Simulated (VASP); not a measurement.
VASP, PAW. Cohesive energy of SnTe (rock salt) (static; atoms at Hund's-rule spin). The free atoms' orbital filling differs between levels: the LDA atoms and PBE's Sn spread their open-shell p electrons evenly over the three p orbitals, while RPBE's Sn and r2SCAN's Te fill whole orbitals. Small differences between levels can therefore come from the atoms' states and not from the functional. Spin-orbit coupling is left out, which shifts such energies by up to tenths of an eV for the heavy elements here.

```tsv
level	cohesive energy (eV/atom)
RPBE	2.67
PBE-D3(BJ)	3.48
```

Estimate the cohesive energy from PBE, r2SCAN, LDA.

The PBE is 3.09 eV/atom and the r2SCAN is 3.03 eV/atom. The LDA is 3.94 eV/atom.

Only levels that ran to the end are used. Left out are those held back, those with too coarse a band path, GW runs whose mesh misses a band edge, hybrids' fits of cells that aren't cubic and levels without matching references; a question may draw on a part of the rest.
